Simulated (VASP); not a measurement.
# Ti3SnC2 (P6/mmm) in VASP: relaxation of cell and atoms with r2SCAN

Aim: the relaxation of cell and atoms of Ti3SnC2 with r2SCAN.

All numbers are computed with VASP 6.6.1; they aren't measurements. Logs are shortened: lines on timing, memory, paths and dates and some standing lists are left out, and cuts for length are marked.

## 1. The cell of the first run

The structure is hexagonal, space group P6/mmm (No. 191). Conventional cell: a = 5.267 Å, b = 5.267 Å, c = 3.296 Å, α = 90.00°, β = 90.00°, γ = 120.00°. Within 3.3 Å of Ti (site symmetry mmm) lie 4 C at 2.24 Å and 6 Ti at 2.63 to 3.30 Å and 4 Sn at 3.11 Å. Within 4.0 Å of Sn (site symmetry 6/mmm) lie 6 C at 3.04 Å and 12 Ti at 3.11 Å and 2 Sn at 3.30 Å. Within 3.1 Å of C (site symmetry -6m2) lie 6 Ti at 2.24 Å and 3 C at 3.04 Å and 3 Sn at 3.04 Å.

## 2. Relaxation of cell and atoms, r2SCAN

POSCAR

```
Ti3SnC2
1.0
    5.2670750261      0.0000000000      0.0000000000
   -2.6335375130      4.5614207761      0.0000000000
    0.0000000000      0.0000000000      3.2958485503
Ti Sn C
3 1 2
Direct
    0.5000000000      0.0000000000      0.5000000000
    0.5000000000      0.5000000000      0.5000000000
    0.0000000000      0.5000000000      0.5000000000
    0.0000000000      0.0000000000      0.0000000000
    0.3333333333      0.6666666667      0.0000000000
    0.6666666667      0.3333333333      0.0000000000
```

INCAR.step1

```
PREC     = Accurate       # precision mode
ENCUT    = 600            # plane-wave cutoff, eV
ISMEAR   = 0              # smearing method
SIGMA    = 0.1            # smearing width, eV
LREAL    = F              # projectors in reciprocal space
LASPH    = T              # aspherical terms in the spheres
NELM     = 100            # most SCF steps
GGA      = PE             # functional
ALGO     = Normal         # electronic algorithm
EDIFF    = 1E-4           # SCF threshold, eV
LWAVE    = T              # write WAVECAR
LCHARG   = F              # write CHGCAR
KPAR     = 4
```

INCAR.step2

```
PREC     = Accurate       # precision mode
ENCUT    = 600            # plane-wave cutoff, eV
EDIFF    = 1E-7           # SCF threshold, eV
ISMEAR   = 0              # smearing method
SIGMA    = 0.1            # smearing width, eV
LREAL    = F              # projectors in reciprocal space
LASPH    = T              # aspherical terms in the spheres
NELM     = 100            # most SCF steps
ALGO     = Normal         # electronic algorithm
ISIF     = 3              # what is computed and relaxed
LWAVE    = F              # write WAVECAR
LCHARG   = F              # write CHGCAR
METAGGA  = R2SCAN         # meta-GGA
LMIXTAU  = T            
IBRION   = 2              # ionic algorithm
NSW      = 100            # ionic steps
EDIFFG   = -0.01          # ionic threshold
ISTART   = 1            
KPAR     = 4
```

KPOINTS

```
Automatic mesh
0
Gamma
  12 12 12
```

Potentials or basis: VASP PAW PBE potentials, release 64 (Ti_sv, Sn_d, C).

On the command line:

```console
$ cat potpaw_PBE.64/Ti_sv/POTCAR potpaw_PBE.64/Sn_d/POTCAR potpaw_PBE.64/C/POTCAR > POTCAR
$ cp INCAR.step1 INCAR
$ mpirun -np 4 vasp_std > vasp.out
$ cp INCAR.step2 INCAR
$ mpirun -np 4 vasp_std > vasp.out
```

OUTCAR:

```text
PREC = Accurate
   ENCUT = 600
   EDIFF = 1E-7
   ISMEAR = 0
   LREAL = F
   LASPH = T
   NELM = 100
   ISIF = 3
   METAGGA = R2SCAN
   IBRION = 2
   NSW = 100
   EDIFFG = -0.01
   ISTART = 1

 ion  position               nearest neighbor table
   1  0.500  0.000  0.500-   5 2.24   6 2.24   5 2.24   6 2.24   2 2.63   2 2.63   3 2.63   3 2.63
                             4 3.11   4 3.11   4 3.11   4 3.11
   2  0.500  0.500  0.500-   5 2.24   6 2.24   5 2.24   6 2.24   1 2.63   1 2.63   3 2.63   3 2.63
                             4 3.11   4 3.11   4 3.11   4 3.11
   3  0.000  0.500  0.500-   5 2.24   6 2.24   5 2.24   6 2.24   1 2.63   1 2.63   2 2.63   2 2.63
                             4 3.11   4 3.11   4 3.11   4 3.11
   4  0.000  0.000  0.000-   3 3.11   3 3.11   3 3.11   3 3.11   2 3.11   2 3.11   2 3.11   2 3.11
                             1 3.11   1 3.11   1 3.11   1 3.11
   5  0.333  0.667  0.000-   1 2.24   1 2.24   3 2.24   3 2.24   2 2.24   2 2.24
   6  0.667  0.333  0.000-   1 2.24   1 2.24   3 2.24   3 2.24   2 2.24   2 2.24

  LATTYP: Found a hexagonal cell.
 ALAT       =     5.2670750261
 C/A-ratio  =     0.6257455104

  Lattice vectors:

 A1 = (   5.2670750261,   0.0000000000,   0.0000000000)
 A2 = (  -2.6335375130,   4.5614207761,   0.0000000000)
 A3 = (   0.0000000000,   0.0000000000,   3.2958485503)

Analysis of symmetry for initial positions (statically):
=====================================================================
 Subroutine PRICEL returns:
 Original cell was already a primitive cell.

 Routine SETGRP: Setting up the symmetry group for a
 hexagonal supercell.

 Subroutine GETGRP returns: Found 24 space group operations
 (whereof 24 operations were pure point group operations)
 out of a pool of 24 trial point group operations.

The static configuration has the point symmetry D_6h.

Analysis of symmetry for dynamics (positions and initial velocities):
=====================================================================
 Subroutine PRICEL returns:
 Original cell was already a primitive cell.

 Routine SETGRP: Setting up the symmetry group for a
 hexagonal supercell.

 Subroutine GETGRP returns: Found 24 space group operations
 (whereof 24 operations were pure point group operations)
 out of a pool of 24 trial point group operations.

The dynamic configuration has the point symmetry D_6h.

 Subroutine INISYM returns: Found 24 space group operations
 (whereof 24 operations are pure point group operations),
 and found     1 'primitive' translations

----------------------------------------------------------------------------------------

                                     Primitive cell

  volume of cell :      79.1839

  direct lattice vectors                    reciprocal lattice vectors
     5.267075026  0.000000000  0.000000000     0.189858697  0.109614970  0.000000000
    -2.633537513  4.561420776  0.000000000     0.000000000  0.219229939  0.000000000
     0.000000000  0.000000000  3.295848550     0.000000000  0.000000000  0.303412000

  length of vectors
     5.267075026  5.267075026  3.295848550     0.219229939  0.219229939  0.303412000

  position of ions in fractional coordinates (direct lattice)
     0.500000000  0.000000000  0.500000000
     0.500000000  0.500000000  0.500000000
     1.000000000  0.500000000  0.500000000
     0.000000000  0.000000000  0.000000000
     0.333333333  0.666666667  0.000000000
     0.666666667  0.333333333  0.000000000

  ion indices of the primitive-cell ions
   primitive index   ion index
                 1           1
                 2           2
                 3           3
                 4           4
                 5           5
                 6           6

----------------------------------------------------------------------------------------

 KPOINTS: Automatic mesh

Automatic generation of k-mesh.
 Grid dimensions read from file:
 generate k-points for:   12   12   12

 Generating k-lattice:

  Cartesian coordinates                     Fractional coordinates (reciprocal lattice)
     0.015821558  0.009134581  0.000000000     0.083333333  0.000000000  0.000000000
     0.000000000  0.018269162  0.000000000     0.000000000  0.083333333  0.000000000
     0.000000000  0.000000000  0.025284333     0.000000000  0.000000000  0.083333333

  Length of vectors
     0.018269162  0.018269162  0.025284333

  Shift w.r.t. Gamma in fractional coordinates (k-lattice)
     0.000000000  0.000000000  0.000000000

 Subroutine IBZKPT returns following result:
 ===========================================

 Found    133 irreducible k-points:

 Following reciprocal coordinates:
            Coordinates               Weight
  0.000000  0.000000  0.000000      1.000000
  0.083333 -0.000000  0.000000      6.000000
  0.166667 -0.000000  0.000000      6.000000
  0.250000 -0.000000  0.000000      6.000000
  0.333333 -0.000000  0.000000      6.000000
  0.416667 -0.000000  0.000000      6.000000
[... 16 lines left out ...]
  0.250000 -0.000000  0.083333     12.000000
  0.333333 -0.000000  0.083333     12.000000
 [... further k-points ...]
   k-points           NKPTS =    133   k-points in BZ     NKDIM =    133   number of bands    NBANDS=     34
   number of dos      NEDOS =    301   number of ions     NIONS =      6
   total plane-waves  NPLWV =  49392
   dimension x,y,z NGX =    42 NGY =   42 NGZ =   28
   dimension x,y,z NGXF=    84 NGYF=   84 NGZF=   56
   ions per type =               3   1   2
   NGX,Y,Z   is equivalent  to a cutoff of  13.26, 13.26, 14.12 a.u.
   NGXF,Y,Z  is equivalent  to a cutoff of  26.51, 26.51, 28.25 a.u.
 SYSTEM =  unknown system
   PREC   = accura    normal or accurate (medium, high low for compatibility)
   ISTART =      1    job   : 0-new  1-cont  2-samecut
   ICHARG =      0    charge: 1-file 2-atom 10-const
   ISPIN  =      1    spin polarized calculation?
   LNONCOLLINEAR =      F non collinear calculations
   LSORBIT =      F    spin-orbit coupling
   LASPH  =      T    aspherical Exc in radial PAW
   ENCUT  =  600.0 eV  44.10 Ry    6.64 a.u.  10.52 10.52  6.58*2*pi/ulx,y,z
   NELM   =    100;   NELMIN=  2; NELMDL=  0     # of ELM steps
   EDIFF  = 0.1E-06   stopping-criterion for ELM
   LREAL  =      F    real-space projection
   EDIFFG = -.1E-01   stopping-criterion for IOM
   NSW    =    100    number of steps for IOM
   IBRION =      2    ionic relax: 0-MD 1-quasi-New 2-CG
   NFREE  =      1    steps in history (QN), initial steepest desc. (CG)
   ISIF   =      3    stress and relaxation
   ISYM   =      2    0-nonsym 1-usesym 2-fastsym
   POTIM  = 0.5000    time-step for ionic-motion
   TEBEG  =    0.0;   TEEND  =   0.0 temperature during run
   PSTRESS=    0.0 pullay stress
   NELECT =      58.0000    total number of electrons
   NUPDOWN=      -1.0000    fix difference up-down
   EMIN   =  10.00;   EMAX   =-10.00  energy-range for DOS
   EFERMI =   0.00;   METHOD = LEGACY
   ISMEAR =     0;   SIGMA  =   0.10  broadening in eV -4-tet -1-fermi 0-gaus
   EFERMI_NEDOS =   21; number of points for ismear=-14 and -15
   IALGO  =     38    algorithm
   IMIX   =      4    mixing-type and parameters
     AMIX     =   0.40;   BMIX     =  1.00
     AMIX_MAG =   1.60;   BMIX_MAG =  1.00
  volume/ion in A,a.u.               =      13.20        89.06
  Fermi-wavevector in a.u.,A,eV,Ry     =   1.475724  2.788714 29.630250  2.177762
  Thomas-Fermi vector in A             =   2.590338
   LORBIT       =      0    0 simple, 1 ext, 2 COOP (PROOUT), +10 PAW based schemes
   METAGGA = R2SCAN    functional components
   LHFCALC =     F    Hartree Fock is set to
   AEXX    =    0.0000 exact exchange contribution
   IVDW    =     0    specifies the selected vdW correction
   LEPSILON=     F    determine dielectric tensor
   LRPA    =     F    only Hartree local field effects (RPA)
 conjugate gradient relaxation of ions
 non-spin polarized calculation
 Gauss-broadening in eV      SIGMA  =   0.10
  energy-cutoff  :      600.00
  volume of cell :       79.18
 maximum number of plane-waves:      2677
   NGX = 21   NGY = 21   NGZ = 13

--------------------------------------- Ionic step        1  -------------------------------------------

 number of electron      58.0000012 magnetization

 Free energy of the ion-electron system (eV)
  ---------------------------------------------------
  ext. energy  EPLUGINS =         0.00000000
  ---------------------------------------------------
  free energy    TOTEN  =       -84.29658714 eV

  energy without entropy =      -84.28503989  energy(sigma->0) =      -84.29081351

------------------------ aborting loop because EDIFF is reached ----------------------------------------

  FORCE on cell =-STRESS in cart. coord.  units (eV):
  Direction    XX          YY          ZZ          XY          YZ          ZX
  --------------------------------------------------------------------------------------
  -------------------------------------------------------------------------------------
  Total        8.4772554      8.4772554    -12.4322515      0.0000000      0.0000000     -0.0000000
  in kB      171.5256060    171.5256060   -251.5495141      0.0000000      0.0000000     -0.0000000
  external PRESSURE =      30.5005660 kB  Pullay stress =       0.0000000 kB
[... 145 lines left out ...]
  energy  without entropy=      -85.4945519770  energy(sigma->0) =      -85.50472586

--------------------------------------- Ionic step        5  -------------------------------------------

 number of electron      57.9999980 magnetization

 Free energy of the ion-electron system (eV)
  ---------------------------------------------------
  ext. energy  EPLUGINS =         0.00000000
  ---------------------------------------------------
  free energy    TOTEN  =       -85.51909600 eV

  energy without entropy =      -85.49907754  energy(sigma->0) =      -85.50908677

 E-fermi :   9.6724     XC(G=0): -12.8791

 val. band max:        9.6712116317   @ k =   0.4167   0.1667   0.5000
 cond. band min:       9.6775888317   @ k =   0.3333   0.2500   0.4167
 fundamental gap:      0.0063771999
 Fermi energy:         9.6724002526

 k-point     1 :       0.0000    0.0000    0.0000
  band No.  band energies     occupation
      1     -49.6131      2.00000
      2     -49.5170      2.00000
      3     -49.5170      2.00000
      4     -25.2051      2.00000
      5     -25.0525      2.00000
      6     -25.0524      2.00000
[... 877 lines left out ...]
     33      11.4371      0.00000
     34      11.5421      0.00000

 [... further k-points ...]

------------------------ aborting loop because EDIFF is reached ----------------------------------------

  FORCE on cell =-STRESS in cart. coord.  units (eV):
  Direction    XX          YY          ZZ          XY          YZ          ZX
  --------------------------------------------------------------------------------------
  -------------------------------------------------------------------------------------
  Total        0.0137496      0.0137496     -0.0159293      0.0000000      0.0000000      0.0000000
  in kB        0.2687081      0.2687081     -0.3113071      0.0000000      0.0000000      0.0000000
  external PRESSURE =       0.0753697 kB  Pullay stress =       0.0000000 kB
[... 21 lines left out ...]
  FREE ENERGIE OF THE ION-ELECTRON SYSTEM (eV)
  ---------------------------------------------------
  free  energy   TOTEN  =       -85.5190960044 eV

  energy  without entropy=      -85.4990775379  energy(sigma->0) =      -85.50908677

 reached required accuracy - stopping structural energy minimisation
```

Run time: 35 min. Hardware: 4 MPI ranks of Intel Xeon Platinum 8488C (Sapphire Rapids), shared host; peak memory 0.55 GiB.

What came out:

* Free energy: -85.5191 eV
* Relaxed volume: 13.66 Å³/atom
* Relaxed cell: a = 5.638 Å, b = 5.638 Å, c = 2.978 Å, α = 90.00°, β = 90.00°, γ = 120.00°
* Space group after relaxing (to 0.1 Å): P6/mmm (No. 191)
* Energy gained by relaxing: 203.8 meV/atom
* Ionic steps: 5
* Pressure after relaxing: 0.0 GPa
* Band gap on the k mesh: zero (bands 29 and 30 overlap by 1.00 eV)

The path:
| step | energy change (eV) | largest force (eV/Å) | pressure (GPa) | volume (Å³) |
| --- | --- | --- | --- | --- |
| 1 | 0.0000 | 0.0000 | 3.05 | 79.18 |
| 2 | -1.2192 | 0.0000 | 1.49 | 81.32 |
| 3 | -1.2194 | 0.0000 | 1.46 | 81.31 |
| 4 | -1.2183 | 0.0000 | -1.63 | 82.78 |
| 5 | -1.2225 | 0.0000 | 0.01 | 81.98 |

Final structure:
```
Ti Sn C
1.0
     5.63812    0.00000    0.00000
    -2.81906    4.88275    0.00000
     0.00000    0.00000    2.97797
Ti Sn C
3 1 2
Direct
  0.50000 0.00000 0.50000
  0.50000 0.50000 0.50000
  0.00000 0.50000 0.50000
  0.00000 0.00000 0.00000
  0.33333 0.66667 0.00000
  0.66667 0.33333 0.00000
```

Levels at points of the mesh, in eV from the Fermi level:
```
           k point  band 25  band 26  band 27  band 28  band 29  band 30  band 31  band 32  band 33  band 34
(0.00, 0.00, 0.00)    -3.32    -1.54    -0.84    -0.84     0.46     1.49     1.49     1.49     1.49     1.82
(0.50, 0.00, 0.00)    -2.42    -2.32    -1.92    -1.53    -1.07     0.67     1.51     1.60     2.09     2.17
(0.00, 0.00, 0.50)    -2.65    -1.98    -1.98    -0.82    -0.82    -0.17    -0.17     1.63     2.06     2.06
(0.50, 0.00, 0.50)    -3.26    -2.80    -1.34    -0.86     0.23     0.37     0.67     1.21     1.36     1.77
```

Caveat: the PAW data sets were made with another functional, which shifts forces and pressure a little; spin-orbit coupling is left out, which moves the levels of the heavy elements.
